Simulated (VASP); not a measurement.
# Si (a cell with a defect) in VASP: a series of runs, part 2 of 2

VASP 6.6.1. The steps go on from the part before.

**3. Single point, PBE**

File INCAR:

```
SYSTEM = Si
PREC = Accurate
ENCUT = 520
EDIFF = 1E-7
ISMEAR = -1
SIGMA = 0.05
LREAL = Auto
LASPH = .TRUE.
NELM = 100
ALGO = Normal
ISIF = 2
LWAVE = .FALSE.
LCHARG = .FALSE.
GGA = PE
NBANDS = 48
```

File KPOINTS:

```
regular mesh
0
G
  2 2 2
  0 0 0
```

File POSCAR:

```
Si
1.0
    0.0000000000      5.4300000000      5.4300000000
    5.4300000000      0.0000000000      5.4300000000
    5.4300000000      5.4300000000      0.0000000000
Si
17
Direct
    0.0345119705     -0.0851012891      0.0560405157
    0.1032044199      0.1390055249      0.1609392265
    0.0311233886     -0.0199815838      0.5352670350
    0.1741896869      0.0427532228      0.6527900552
   -0.1023664825      0.5106537753      0.0921270718
    0.1908103131      0.5214180479      0.1035727440
    0.0053499079      0.4503591160      0.4735635359
    0.1271915285      0.5875598527      0.6573756906
    0.4690607735     -0.0527071823      0.0793554328
    0.6656998158      0.0283701657      0.1547421731
    0.5404419890     -0.0135727440      0.5124677716
    0.6412615101      0.0253314917      0.7171362799
    0.5626058932      0.4286279926      0.0172467772
    0.4927348066      0.5953499079      0.2463259669
    0.4725138122      0.4278545120      0.6427532228
    0.6383793738      0.6076979742      0.6256353591
    0.9548987109      0.3222651934      0.8586372007
```

Potentials or basis: VASP PAW PBE potentials, release 64 (Si).

Run with:

```console
cat potpaw_PBE.64/Si/POTCAR > POTCAR
mpirun -np 1 vasp_std > vasp.out
```

OUTCAR:

```text
SYSTEM = Si
   PREC = Accurate
   ENCUT = 520
   EDIFF = 1E-7
   ISMEAR = -1
   LREAL = Auto
   LASPH = .TRUE.
   NELM = 100
   ISIF = 2
   GGA = PE

 ion  position               nearest neighbor table
   1  0.035  0.915  0.056-  10 2.32   4 2.53   6 2.53   2 2.57  17 2.59
   2  0.103  0.139  0.161-   9 2.34   3 2.37   5 2.40  17 2.54   1 2.57   6 3.11
   3  0.031  0.980  0.535-   4 2.05   2 2.37   8 2.48  12 2.51
   4  0.174  0.043  0.653-   3 2.05  11 2.34   1 2.53   7 2.61  17 2.66
   5  0.898  0.511  0.092-   6 2.34   2 2.40  14 2.56  17 2.58   8 2.79
   6  0.191  0.521  0.104-   5 2.34   7 2.36  13 2.38   1 2.53   2 3.11
   7  0.005  0.450  0.474-  16 2.34   6 2.36  17 2.49   4 2.61   8 2.79
   8  0.127  0.588  0.657-  15 2.27  17 2.41   3 2.48   7 2.79   5 2.79  14 2.99
   9  0.469  0.947  0.079-  10 2.28  14 2.29  12 2.30   2 2.34
  10  0.666  0.028  0.155-   9 2.28  11 2.31   1 2.32  13 2.52
  11  0.540  0.986  0.512-  12 2.25  10 2.31   4 2.34  16 2.39
  12  0.641  0.025  0.717-  11 2.25   9 2.30   3 2.51  15 2.56
  13  0.563  0.429  0.017-  14 2.38   6 2.38  17 2.47  16 2.49  10 2.52
  14  0.493  0.595  0.246-   9 2.29  13 2.38   5 2.56  15 2.60   8 2.99
  15  0.473  0.428  0.643-  16 2.23   8 2.27  12 2.56  14 2.60
  16  0.638  0.608  0.626-  15 2.23   7 2.34  11 2.39  13 2.49  17 3.00
  17  0.955  0.322  0.859-   8 2.41  13 2.47   7 2.49   2 2.54   5 2.58   1 2.59   4 2.66  16 3.00

  LATTYP: Found a face centered cubic cell.
 ALAT       =    10.8600000000

  Lattice vectors:

 A1 = (   0.0000000000,   5.4300000000,   5.4300000000)
 A2 = (   5.4300000000,   0.0000000000,   5.4300000000)
 A3 = (   5.4300000000,   5.4300000000,   0.0000000000)

Analysis of symmetry for initial positions (statically):
=====================================================================
 Subroutine PRICEL returns:
 Original cell was already a primitive cell.

 Routine SETGRP: Setting up the symmetry group for a
 face centered cubic supercell.

 Subroutine GETGRP returns: Found  1 space group operations
 (whereof  1 operations were pure point group operations)
 out of a pool of 48 trial point group operations.

The static configuration has the point symmetry C_1 .

Analysis of symmetry for dynamics (positions and initial velocities):
=====================================================================
 Subroutine PRICEL returns:
 Original cell was already a primitive cell.

 Routine SETGRP: Setting up the symmetry group for a
 face centered cubic supercell.

 Subroutine GETGRP returns: Found  1 space group operations
 (whereof  1 operations were pure point group operations)
 out of a pool of 48 trial point group operations.

The dynamic configuration has the point symmetry C_1 .

 Subroutine INISYM returns: Found  1 space group operations
 (whereof  1 operations are pure point group operations),
 and found     1 'primitive' translations

----------------------------------------------------------------------------------------

                                     Primitive cell

  volume of cell :     320.2060

  direct lattice vectors                    reciprocal lattice vectors
     0.000000000  5.430000000  5.430000000    -0.092081031  0.092081031  0.092081031
     5.430000000  0.000000000  5.430000000     0.092081031 -0.092081031  0.092081031
     5.430000000  5.430000000  0.000000000     0.092081031  0.092081031 -0.092081031

  length of vectors
[... 75 lines left out ...]
  0.000000  0.500000  0.500000      1.000000
  0.500000  0.000000  0.500000      1.000000
   k-points           NKPTS =      8   k-points in BZ     NKDIM =      8   number of bands    NBANDS=     48
   number of dos      NEDOS =    301   number of ions     NIONS =     17
   total plane-waves  NPLWV = 216000
   dimension x,y,z NGX =    60 NGY =   60 NGZ =   60
   dimension x,y,z NGXF=   120 NGYF=  120 NGZF=  120
   ions per type =              17
   NGX,Y,Z   is equivalent  to a cutoff of  12.99, 12.99, 12.99 a.u.
   NGXF,Y,Z  is equivalent  to a cutoff of  25.98, 25.98, 25.98 a.u.
 SYSTEM =  Si
   PREC   = accura    normal or accurate (medium, high low for compatibility)
   ISTART =      0    job   : 0-new  1-cont  2-samecut
   ICHARG =      2    charge: 1-file 2-atom 10-const
   ISPIN  =      1    spin polarized calculation?
   LNONCOLLINEAR =      F non collinear calculations
   LSORBIT =      F    spin-orbit coupling
   LASPH  =      T    aspherical Exc in radial PAW
   ENCUT  =  520.0 eV  38.22 Ry    6.18 a.u.  14.28 14.28 14.28*2*pi/ulx,y,z
   NELM   =    100;   NELMIN=  2; NELMDL= -5     # of ELM steps
   EDIFF  = 0.1E-06   stopping-criterion for ELM
   LREAL  =      T    real-space projection
   EDIFFG = 0.1E-05   stopping-criterion for IOM
   NSW    =      0    number of steps for IOM
   IBRION =     -1    ionic relax: 0-MD 1-quasi-New 2-CG
   NFREE  =      0    steps in history (QN), initial steepest desc. (CG)
   ISIF   =      2    stress and relaxation
   ISYM   =      2    0-nonsym 1-usesym 2-fastsym
   POTIM  = 0.5000    time-step for ionic-motion
   TEBEG  =    0.0;   TEEND  =   0.0 temperature during run
   PSTRESS=    0.0 pullay stress
   NELECT =      68.0000    total number of electrons
   NUPDOWN=      -1.0000    fix difference up-down
   EMIN   =  10.00;   EMAX   =-10.00  energy-range for DOS
   EFERMI =   0.00;   METHOD = LEGACY
   ISMEAR =    -1;   SIGMA  =   0.05  broadening in eV -4-tet -1-fermi 0-gaus
   EFERMI_NEDOS =   21; number of points for ismear=-14 and -15
   IALGO  =     38    algorithm
   IMIX   =      4    mixing-type and parameters
     AMIX     =   0.40;   BMIX     =  1.00
     AMIX_MAG =   1.60;   BMIX_MAG =  1.00
  volume/ion in A,a.u.               =      18.84       127.11
  Fermi-wavevector in a.u.,A,eV,Ry     =   0.976715  1.845724 12.979587  0.953973
  Thomas-Fermi vector in A             =   2.107356
   LORBIT       =      0    0 simple, 1 ext, 2 COOP (PROOUT), +10 PAW based schemes
   GGA     = PE    functional components
   LHFCALC =     F    Hartree Fock is set to
   AEXX    =    0.0000 exact exchange contribution
   IVDW    =     0    specifies the selected vdW correction
   LEPSILON=     F    determine dielectric tensor
   LRPA    =     F    only Hartree local field effects (RPA)
 non-spin polarized calculation
  energy-cutoff  :      520.00
  volume of cell :      320.21
 maximum number of plane-waves:      8646
 NGX is ok and might be reduce to    60
   NGX = 29   NGY = 29   NGZ = 29

 number of electron      68.0000000 magnetization

 Free energy of the ion-electron system (eV)
  ---------------------------------------------------
  ext. energy  EPLUGINS =         0.00000000
  ---------------------------------------------------
  free energy    TOTEN  =       -84.74833930 eV

  energy without entropy =      -84.69183432  energy(sigma->0) =      -84.72008681

 E-fermi :   6.7183     XC(G=0):  -9.7818

 val. band max:        6.7058520248   @ k =   0.5000   0.0000   0.5000
 cond. band min:       6.7333032871   @ k =   0.5000   0.5000   0.5000
 fundamental gap:      0.0274512623
 Fermi energy:         6.7182802563

 k-point     1 :       0.0000    0.0000    0.0000
  band No.  band energies     occupation
      1      -6.0172      2.00000
      2      -3.7018      2.00000
      3      -3.5215      2.00000
      4      -3.4605      2.00000
      5      -3.1958      2.00000
      6      -2.5520      2.00000
[... 381 lines left out ...]
     45      10.1300      0.00000
     46      10.2352      0.00000
 [bands above 46 left out]

------------------------ aborting loop because EDIFF is reached ----------------------------------------

  FORCE on cell =-STRESS in cart. coord.  units (eV):
  Direction    XX          YY          ZZ          XY          YZ          ZX
  --------------------------------------------------------------------------------------
  -------------------------------------------------------------------------------------
  Total        0.5380643      6.7330103      5.3499180      4.5496043      9.3119912      2.3923306
  in kB        2.6922491     33.6891752     26.7687580     22.7643221     46.5933196     11.9702243
  external PRESSURE =      21.0500608 kB  Pullay stress =       0.0000000 kB

 VOLUME and BASIS-vectors are now :
 -----------------------------------------------------------------------------
  energy-cutoff  :      520.00
  volume of cell :      320.21
      direct lattice vectors                 reciprocal lattice vectors
     0.000000000  5.430000000  5.430000000    -0.092081031  0.092081031  0.092081031
     5.430000000  0.000000000  5.430000000     0.092081031 -0.092081031  0.092081031
     5.430000000  5.430000000  0.000000000     0.092081031  0.092081031 -0.092081031

 POSITION                                       TOTAL-FORCE (eV/Angst)
 -----------------------------------------------------------------------------------
      5.27220      0.49170      5.15530        -0.730768      0.325458      0.687552
      1.62870      1.43430      1.31520        -0.446166      0.088660     -0.604669
      8.22800      3.07550      5.49050        -2.066425     -2.926270     -3.596636
      3.77680      4.49050      1.17800         2.958530      2.323939      2.119493
      3.27310      5.37440      7.64700        -0.270947     -0.391842      0.163965
      3.39370      1.59850      3.86740         0.686242     -0.527918     -0.064168
[... 9 lines left out ...]
      6.69700      6.86360      6.76620         0.695756      0.835139      0.416336
      6.41230      9.84750      6.93500         0.304824      0.075310      0.417152
 -----------------------------------------------------------------------------------
    total drift:                                0.000941     -0.004062      0.002485

  FREE ENERGIE OF THE ION-ELECTRON SYSTEM (eV)
  ---------------------------------------------------
  free  energy   TOTEN  =       -84.7483392987 eV

  energy  without entropy=      -84.6918343225  energy(sigma->0) =      -84.72008681
```

Wall time 3.3 min (1 thread of Intel Xeon Platinum 8259CL at 2.50GHz (Skylake/Cascade Lake), shared host); peak memory 0.47 GiB.

Results:

```
Free energy            : -84.7483 eV
Pressure               : 2.1 GPa
Largest force          : 5.076 eV/Å
Band gap on the k mesh : zero (band 34 reaches 6.87 eV, above the bottom of band 35 at 6.66 eV)
```

Forces on the atoms (eV/Å):
```
Si  -0.731  0.325  0.688
Si  -0.446  0.089 -0.605
Si  -2.066 -2.926 -3.597
Si   2.959  2.324  2.119
Si  -0.271 -0.392  0.164
Si   0.686 -0.528 -0.064
Si  -0.089  1.028  0.155
Si   0.398 -0.946 -0.349
Si   0.050 -0.363 -0.161
Si   0.976 -0.275  1.070
Si  -0.694 -0.499 -1.303
Si   0.794  0.175  2.257
Si  -0.619  0.106 -0.120
Si  -0.284  1.366 -0.380
Si  -1.664 -0.394 -0.707
Si   0.696  0.835  0.416
Si   0.305  0.075  0.417
```

Caveat: the k points lie up to 0.50 Å⁻¹ apart.

**4. Single point, PBE**

File INCAR:

```
  ALGO = Normal
  EDIFF = 1E-7
  ENCUT = 520
  GGA = PE
  ISIF = 2
  ISMEAR = -1
  LASPH = T
  LCHARG = F
  LREAL = Auto
  LWAVE = F
  NBANDS = 48
  NELM = 60
  PREC = Accurate
  SIGMA = 0.05
```

File KPOINTS:

```
k-points
0
Gamma
  2 2 2
```

File POSCAR:

```
Si
1.0
    0.0000000000      5.4300000000      5.4300000000
    5.4300000000      0.0000000000      5.4300000000
    5.4300000000      5.4300000000      0.0000000000
Si
17
Direct
    0.0506353591     -0.1379465930      0.0850368324
    0.1202302026      0.0681860037      0.1812246777
   -0.0707550645      0.0351381215      0.5302946593
    0.1839226519     -0.0066298343      0.6566114180
   -0.0755801105      0.4572007366      0.0488766114
    0.1804788214      0.4653959484      0.1399631676
   -0.0411786372      0.5207366483      0.4588213628
    0.0056813996      0.6543370166      0.7016298343
    0.4881767956     -0.0259116022      0.0796869245
    0.6595303867      0.0342449355      0.2269521179
    0.5295303867     -0.1438766114      0.5541160221
    0.5684898711      0.0343093923      0.7214364641
    0.5632688766      0.3860681400      0.0826795580
    0.5617034991      0.5743001842      0.2659576427
    0.3802578269      0.4193186004      0.7068508287
    0.6372651934      0.5022375691      0.7092909761
    0.9810405157      0.2703959484      0.8238766114
```

Run with:

```console
cat potpaw_PBE.64/Si/POTCAR > POTCAR
mpirun -np 1 vasp_std > vasp.out
```

It took 3.4 min on 1 thread of Intel Xeon Platinum 8259CL at 2.50GHz (Skylake/Cascade Lake), shared host; peak memory 0.47 GiB.

Results (log left out):

- Free energy: -83.4820 eV
- Pressure: 1.7 GPa
- Largest force: 3.444 eV/Å
- Band gap on the k mesh: zero (band 34 reaches 6.79 eV, above the bottom of band 35 at 6.50 eV)

Forces in eV/Å, atoms in the order of the input:
```
Si  -0.220 -0.618 -0.390
Si  -0.447 -0.613  0.334
Si   0.581  0.968 -0.286
Si   2.506 -1.496 -1.828
Si   0.943  1.449 -0.944
Si  -0.268 -0.077  0.633
Si   0.459  0.996  0.717
Si  -1.959 -0.341  0.965
Si  -0.545  0.823 -0.635
Si  -3.057 -0.540  1.060
Si   1.372  1.983  0.118
Si   0.624 -0.566  0.645
Si   1.771 -1.084  0.840
Si  -0.009 -0.036 -0.134
Si  -1.056 -0.954  0.148
Si  -0.166  0.174 -1.392
Si  -0.527 -0.069  0.152
```

Stress tensor (GPa, compression positive):
```
-0.27 -0.30 -2.19
-0.30  1.56 -1.66
-2.19 -1.66  3.77
```

Levels at points of the mesh, in eV from the Fermi level:
```csv
k point,band 32,band 33,band 34,band 35,band 36,band 37
"(0.00, 0.00, 0.00)",-0.57,-0.47,-0.31,-0.14,0.05,0.39
"(0.50, 0.00, 0.00)",-0.42,-0.36,-0.08,0.05,0.39,0.82
"(0.00, 0.50, 0.00)",-0.86,-0.60,0.00,0.05,0.43,0.54
"(0.00, 0.00, 0.50)",-0.79,-0.43,-0.09,0.06,0.43,0.67
"(0.50, 0.50, 0.50)",-0.80,-0.58,-0.41,0.03,0.30,0.53
"(0.50, 0.50, 0.00)",-0.64,-0.44,0.00,0.49,0.61,0.97
"(0.00, 0.50, 0.50)",-0.92,-0.71,0.15,0.18,0.79,0.92
"(0.50, 0.00, 0.50)",-0.90,-0.26,-0.10,0.49,0.65,1.14
```

Caveat: the k points lie up to 0.50 Å⁻¹ apart.
